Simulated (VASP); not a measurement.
A convergence study with VASP on Sn (diamond): a few settings are varied, all else stays as given below, so the limit is that of these other settings. The cell's lengths are 1 % over those of the tabulated start and one atom is moved, so it is off equilibrium.

```
CELL_PARAMETERS angstrom
      0.00000     3.27694     3.27694
      3.27694     0.00000     3.27694
      3.27694     3.27694     0.00000
ATOMIC_POSITIONS crystal
  Sn 0.00000 0.00000 0.00000
  Sn 0.24075 0.25925 0.25925
```

Computed with PBE GGA, VASP's PBE PAW potentials (set 64) (plane waves; VASP). The last row used: LREAL = Auto, 600 eV cut-off, 6×6×6 Γ-centred mesh, Gaussian smearing of 0.050 eV, potentials Sn_d.

Unless said otherwise, spin-orbit coupling is left out, though it shifts the bands of the heavy elements here.

```tsv
setting	E (eV/atom)	pressure (GPa)	largest force (eV/Å)	plane waves
ENCUT = 300, LREAL = .FALSE., PREC = Normal	(withheld)	1.58	0.456	869
ENCUT = 400, LREAL = .FALSE., PREC = Normal	-3.8138	1.87	0.455	1303
ENCUT = 500, LREAL = .FALSE., PREC = Normal	-3.8138	1.89	0.456	1820
ENCUT = 600, LREAL = .FALSE., PREC = Normal	-3.8138	1.92	0.456	2397
ENCUT = 500, LREAL = .FALSE., PREC = Accurate	-3.8138	1.89	0.456	1820
ENCUT = 600, LREAL = .FALSE., PREC = Accurate	-3.8138	1.92	0.456	2397
ENCUT = 300, LREAL = Auto, PREC = Normal	-3.8148	1.59	0.458	869
ENCUT = 400, LREAL = Auto, PREC = Normal	-3.8145	1.85	0.457	1303
ENCUT = 500, LREAL = Auto, PREC = Normal	-3.8176	1.84	0.447	1820
ENCUT = 600, LREAL = Auto, PREC = Normal	-3.8164	1.97	0.458	2397
ENCUT = 300, LREAL = Auto, PREC = Accurate	-3.8151	1.58	0.455	869
ENCUT = 400, LREAL = Auto, PREC = Accurate	-3.8139	1.87	0.456	1303
ENCUT = 500, LREAL = Auto, PREC = Accurate	(withheld)	(withheld)	0.457	1820
ENCUT = 600, LREAL = Auto, PREC = Accurate	-3.8162	1.94	0.457	2397
```

Problem. What belongs in the gaps?

Solution. 
- ENCUT = 300, LREAL = .FALSE., PREC = Normal, E (eV/atom): -3.8144
- ENCUT = 500, LREAL = Auto, PREC = Accurate, E (eV/atom): -3.8142
- ENCUT = 500, LREAL = Auto, PREC = Accurate, pressure (GPa): 1.91

Left out are rungs that failed or repeat a setting and relaxations that didn't move; long series are thinned to 24 rows.

The compound is Sn in the diamond structure, grey tin, stable below 13 °C. The cell was not relaxed at this level, it is distorted from the ideal structure.
